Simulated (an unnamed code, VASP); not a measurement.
# GaP (GaP(110)): VASP beside the unnamed code

Wanted: the spread between two codes on one cell, functional and k mesh. The cell is taken from a series of runs on this material, whose earlier steps may have relaxed, scaled, displaced or heated it; both programs get it as it stands.

Method: plane waves, with VASP 6.6.1 beside it; single point at PBE, in the unnamed code.

**1. The structure**

The cell holds 18 atoms: 9 Ga and 9 P. Cell: a = 4.030 Å, b = 5.700 Å, c = 31.438 Å, α = 90.0°, β = 90.0°, γ = 90.0°. It derives from GaP. As first built, before any earlier steps moved the atoms (in the runner's words): 9 layers, strained by +3 % in the plane. Vacuum lies along c.

**2. VASP: single point, PBE**

A single point gives forces, pressure and levels at one fixed geometry, so differences don't come from the geometry; what else differs is listed under the comparison.

Lines of VASP's logs that name or quote its potential files are left out.

INCAR reads:

```
SYSTEM = GaP
PREC = Accurate
ENCUT = 650
EDIFF = 1E-06
NELM = 100
ISMEAR = 0
SIGMA = 0.03
LREAL = .FALSE.
ALGO = Normal
GGA = PE
NBANDS = 100
LORBIT = 11
LWAVE = .FALSE.
LCHARG = .FALSE.
KPAR = 2
NCORE = 2
ISIF = 0
LDIPOL = .TRUE.
IDIPOL = 3
DIPOL = 0.5 0.5 0.5
LVHAR = .TRUE.
```

POSCAR reads:

```
GaP
1.0
    4.0304553900      0.0000000000      0.0000000000
    0.0000000000      5.6999246700      0.0000000000
    0.0000000000      0.0000000000     31.4376076600
Ga P
9 9
Direct
    0.0000000000      0.0611714300      0.2690450200
    0.5000000000      0.4905240000      0.3134198700
    0.0000000000      0.9937007800      0.3778560100
    0.5000000000      0.4921662900      0.4382012700
    0.0000000000      0.9939210800      0.5000000000
    0.5000000000      0.4921662900      0.5617987300
    0.0000000000      0.9937007800      0.6221439900
    0.5000000000      0.4905240000      0.6865801300
    0.0000000000      0.0611714300      0.7309549800
    0.0000000000      0.7344453200      0.3158671300
    0.5000000000      0.2584537700      0.2493338900
    0.0000000000      0.7374502100      0.4387282500
    0.5000000000      0.2402611300      0.3766276900
    0.0000000000      0.7374502100      0.5612717500
    0.5000000000      0.2397330500      0.5000000000
    0.0000000000      0.7344453200      0.6841328700
    0.5000000000      0.2402611300      0.6233723100
    0.5000000000      0.2584537700      0.7506661100
```

KPOINTS reads:

```
Automatic mesh
0
Gamma
6 4 1
0 0 0
```

Potentials, in the order of the species: Ga_d_GW and P_GW (PBE family, release 64).

Command:

```sh
mpirun -np 4 vasp_std
```

Numbers of over 12 decimals in the logs are rounded to 6 here.

The program printed:

```text
[banner, memory and clock lines left out]
running    4 mpi-ranks, on    1 nodes
 distrk:  each k-point on    2 cores,    2 groups
 distr:  one band on    2 cores,    1 groups

 POSCAR found type information on POSCAR GaP
 POSCAR found :  2 types and      18 ions
|                                                                             |
|               ----> ADVICE to this user running VASP <----                  |
|                                                                             |
|     You have a (more or less) 'large supercell' and for larger cells it     |
|     might be more efficient to use real-space projection operators.         |
|     Therefore, try LREAL= Auto in the INCAR file.                           |
|     Mind: For very accurate calculation, you might also keep the            |
|     reciprocal projection scheme (i.e. LREAL=.FALSE.).                      |
|                                                                             |

 LDA part: xc-table for (Slater+PW92), standard interpolation
 POSCAR, INCAR and KPOINTS ok, starting setup
 FFT: planning ... GRIDC
 FFT: planning ... GRID_SOFT
 FFT: planning ... GRID
 WAVECAR not read
 entering main loop
       N       E                     dE             d eps       ncg     rms          rms(c)
DAV:   1     0.190721799004E+04    0.19072E+04   -0.80107E+04  2456   0.202E+03
DAV:   2     0.255053106787E+03   -0.16522E+04   -0.15862E+04  2856   0.518E+02
DAV:   3    -0.493702783161E+02   -0.30442E+03   -0.29419E+03  2996   0.320E+02
DAV:   4    -0.797922155042E+02   -0.30422E+02   -0.30077E+02  3304   0.950E+01
DAV:   5    -0.821561295079E+02   -0.23639E+01   -0.23546E+01  4032   0.269E+01    0.107E+01
DAV:   6    -0.797389947423E+02    0.24171E+01   -0.49210E+00  3968   0.186E+01    0.560E+00
DAV:   7    -0.794704770099E+02    0.26852E+00   -0.23284E+00  3832   0.732E+00    0.205E+00
DAV:   8    -0.794566601095E+02    0.13817E-01   -0.31397E-01  3592   0.720E+00    0.450E-01
DAV:   9    -0.794574383159E+02   -0.77821E-03   -0.46086E-02  3288   0.252E+00    0.165E-01
DAV:  10    -0.794583381348E+02   -0.89982E-03   -0.76404E-03  3336   0.132E+00    0.101E-01
DAV:  11    -0.794589805036E+02   -0.64237E-03   -0.25336E-03  3712   0.577E-01    0.584E-02
DAV:  12    -0.794592370205E+02   -0.25652E-03   -0.76663E-04  3664   0.306E-01    0.290E-02
DAV:  13    -0.794593993244E+02   -0.16230E-03   -0.30938E-04  3296   0.159E-01    0.163E-02
DAV:  14    -0.794595613047E+02   -0.16198E-03   -0.11610E-04  3272   0.791E-02    0.109E-02
[...]
DAV:  18    -0.794599548980E+02   -0.20411E-04   -0.27758E-06  2080   0.105E-02    0.114E-03
DAV:  19    -0.794599703625E+02   -0.15464E-04   -0.14437E-06  1952   0.947E-03    0.796E-04
DAV:  20    -0.794599787133E+02   -0.83508E-05   -0.53851E-07  1904   0.749E-03    0.533E-04
DAV:  21    -0.794599961443E+02   -0.17431E-04   -0.77061E-07  1808   0.461E-03    0.396E-04
DAV:  22    -0.794600023162E+02   -0.61719E-05   -0.21906E-07  1792   0.428E-03    0.242E-04
DAV:  23    -0.794600082519E+02   -0.59357E-05   -0.28920E-07  1752   0.326E-03    0.167E-04
DAV:  24    -0.794600100264E+02   -0.17745E-05   -0.13054E-07  1704   0.295E-03    0.106E-04
DAV:  25    -0.794600106331E+02   -0.60666E-06   -0.94211E-08  1624   0.200E-03
   1 F= -.79460011E+02 E0= -.79460011E+02  d E =-.200277E-18
```

Hardware: 4 MPI ranks of Intel Xeon Platinum 8259CL at 2.50GHz (Skylake/Cascade Lake), shared host.

Parts of OUTCAR (step 2):

```text
ion  position               nearest neighbor table
   1  0.000  0.061  0.269-  10 2.37  11 2.39  11 2.39
   2  0.500  0.491  0.313-  11 2.41  13 2.45  10 2.45  10 2.45
   3  0.000  0.994  0.378-  12 2.41  10 2.45  13 2.46  13 2.46
   4  0.500  0.492  0.438-  13 2.41  15 2.42  12 2.45  12 2.45
   5  0.000  0.994  0.500-  12 2.42  14 2.42  15 2.45  15 2.45
   6  0.500  0.492  0.562-  17 2.41  15 2.42  14 2.45  14 2.45
   7  0.000  0.994  0.622-  14 2.41  16 2.45  17 2.46  17 2.46
   8  0.500  0.491  0.687-  18 2.41  17 2.45  16 2.45  16 2.45
   9  0.000  0.061  0.731-  16 2.37  18 2.39  18 2.39
  10  0.000  0.734  0.316-   1 2.37   3 2.45   2 2.45   2 2.45
  11  0.500  0.258  0.249-   1 2.39   1 2.39   2 2.41
  12  0.000  0.737  0.439-   3 2.41   5 2.42   4 2.45   4 2.45
  13  0.500  0.240  0.377-   4 2.41   2 2.45   3 2.46   3 2.46
  14  0.000  0.737  0.561-   7 2.41   5 2.42   6 2.45   6 2.45
  15  0.500  0.240  0.500-   4 2.42   6 2.42   5 2.45   5 2.45
  16  0.000  0.734  0.684-   9 2.37   7 2.45   8 2.45   8 2.45
  17  0.500  0.240  0.623-   6 2.41   8 2.45   7 2.46   7 2.46
  18  0.500  0.258  0.751-   9 2.39   9 2.39   8 2.41

  LATTYP: Found a simple orthorhombic cell.
 ALAT       =     4.0304553900
 B/A-ratio  =     1.4142135611
 C/A-ratio  =     7.8000137994

 Subroutine GETGRP returns: Found  4 space group operations
 (whereof  4 operations were pure point group operations)

The static configuration has the point symmetry C_2v.

 Found     12 irreducible k-points:

   k-points           NKPTS =     12   k-points in BZ     NKDIM =     12   number of bands    NBANDS=    100

   dimension x,y,z NGX =    36 NGY =   48 NGZ =  270
   dimension x,y,z NGXF=    72 NGYF=   96 NGZF=  540

   ENCUT  =  650.0 eV  47.77 Ry    6.91 a.u.   8.38 11.85 65.35*2*pi/ulx,y,z

   NELECT =     162.0000    total number of electrons

 k-points in reciprocal lattice and weights: Automatic mesh
   0.00000000  0.00000000  0.00000000       0.042
   0.16666667  0.00000000  0.00000000       0.083
   0.33333333  0.00000000  0.00000000       0.083
   0.50000000  0.00000000  0.00000000       0.042
   0.00000000  0.25000000  0.00000000       0.083
   0.16666667  0.25000000  0.00000000       0.167
   0.33333333  0.25000000  0.00000000       0.167
   0.50000000  0.25000000  0.00000000       0.083
   0.00000000  0.50000000  0.00000000       0.042
   0.16666667  0.50000000  0.00000000       0.083
   0.33333333  0.50000000  0.00000000       0.083
   0.50000000  0.50000000  0.00000000       0.042

 dipolmoment           0.000000      0.000000      0.000000 electrons x Angstroem

 average (electrostatic) potential at core
       1 -70.5913       2 -70.3818       3 -70.4688       4 -70.4373       5 -70.4538
       6 -70.4373       7 -70.4688       8 -70.3818       9 -70.5913      10 -79.6463
      11 -79.1933      12 -79.6533      13 -79.5939      14 -79.6533      15 -79.6211
      16 -79.6463      17 -79.5939      18 -79.1933

 E-fermi :  -0.3988

 k-point     1 :       0.0000    0.0000    0.0000
  band No.  band energies     occupation
    ...
     77      -0.8665      2.00000
     78      -0.6845      2.00000
     79      -0.6657      2.00000
     80      -0.6020      2.00000
     81      -0.5783      2.00000
     82       0.7542      0.00000
     83       1.1185      0.00000
     84       1.1426      0.00000
     85       1.3846      0.00000
     86       1.4928      0.00000
    ...

 k-point     2 :       0.1667    0.0000    0.0000
  band No.  band energies     occupation
    ...
     77      -1.5955      2.00000
     78      -1.3583      2.00000
     79      -1.2198      2.00000
     80      -0.9607      2.00000
     81      -0.6551      2.00000
     82       1.6777      0.00000
     83       1.8585      0.00000
     84       2.0255      0.00000
     85       2.2515      0.00000
     86       2.3097      0.00000
    ...

 k-point     3 :       0.3333    0.0000    0.0000
  band No.  band energies     occupation
    ...
     77      -2.0445      2.00000
     78      -1.9410      2.00000
     79      -1.5258      2.00000
     80      -1.1846      2.00000
     81      -0.8791      2.00000
     82       1.1045      0.00000
     83       1.2520      0.00000
     84       1.5274      0.00000
     85       1.8395      0.00000
     86       2.0313      0.00000
    ...

  energy-cutoff  :      650.00
  volume of cell :      722.23
      direct lattice vectors                 reciprocal lattice vectors
     4.030455390  0.000000000  0.000000000     0.248110921  0.000000000  0.000000000
     0.000000000  5.699924670  0.000000000     0.000000000  0.175440915  0.000000000
     0.000000000  0.000000000 31.437607660     0.000000000  0.000000000  0.031809036

 POSITION                                       TOTAL-FORCE (eV/Angst)
 -----------------------------------------------------------------------------------
      0.00000      0.34867      8.45813         0.000000     -0.016068      0.013328
      2.01523      2.79595      9.85317        -0.000000      0.003643      0.028417
      0.00000      5.66402     11.87889         0.000000     -0.021493     -0.014516
      2.01523      2.80531     13.77600         0.000000     -0.019870      0.011218
      0.00000      5.66528     15.71880         0.000000     -0.008801      0.000000
      2.01523      2.80531     17.66161         0.000000     -0.019870     -0.011218
      0.00000      5.66402     19.55872         0.000000     -0.021493      0.014516
      2.01523      2.79595     21.58444        -0.000000      0.003643     -0.028417
      0.00000      0.34867     22.97948         0.000000     -0.016068     -0.013328
      0.00000      4.18628      9.93011         0.000000      0.008746      0.003578
      2.01523      1.47317      7.83846         0.000000     -0.009805      0.086493
      0.00000      4.20341     13.79257         0.000000      0.035163      0.014844
      2.01523      1.36947     11.84027         0.000000      0.031383     -0.001494
      0.00000      4.20341     17.64504         0.000000      0.035163     -0.014844
      2.01523      1.36646     15.71880         0.000000     -0.014599      0.000000
      0.00000      4.18628     21.50750         0.000000      0.008746     -0.003578
      2.01523      1.36947     19.59733         0.000000      0.031383      0.001494
      2.01523      1.47317     23.59915         0.000000     -0.009805     -0.086493
 -----------------------------------------------------------------------------------
    total drift:                                0.000000     -0.000825      0.000016

  FREE ENERGIE OF THE ION-ELECTRON SYSTEM (eV)
  ---------------------------------------------------
  free  energy   TOTEN  =       -79.4600106331 eV

  energy  without entropy=      -79.4600106331  energy(sigma->0) =      -79.46001063

 vacuum level on the upper side and lower side of the slab         4.912         4.912

 total charge
# of ion       s       p       d       tot
------------------------------------------
    1        0.927   0.670   9.974  11.570
    2        0.854   0.745   9.992  11.590
    3        0.855   0.748   9.988  11.591
    4        0.855   0.754   9.990  11.599
    5        0.854   0.751   9.990  11.595
    6        0.855   0.754   9.990  11.599
    7        0.855   0.748   9.988  11.591
    8        0.854   0.745   9.992  11.590
    9        0.927   0.670   9.974  11.570
   10        1.138   1.659   0.039   2.836
   11        1.184   1.585   0.034   2.803
   12        1.134   1.660   0.038   2.833
   13        1.136   1.655   0.038   2.829
   14        1.134   1.660   0.038   2.833
   15        1.134   1.660   0.038   2.832
   16        1.138   1.659   0.039   2.836
   17        1.136   1.655   0.038   2.829
   18        1.184   1.585   0.034   2.803
--------------------------------------------------
tot         18.154  21.361  90.215 129.730

[... 3 further parts left out ...]
```

(Continued in part 2 of 2.)

[Lines on the potential files, build, host, timing and source positions are cut from VASP's logs without a mark.]

[Logs are printed without paths, hosts, clocks, repeated set-up lines and the standing remarks that a program may print on its own settings, such as how far it seeks lower states.]

[Hosts, paths, dates, database ids (printed as entryN), source tags and the programs' standing remarks are cut or masked in the printed files.]
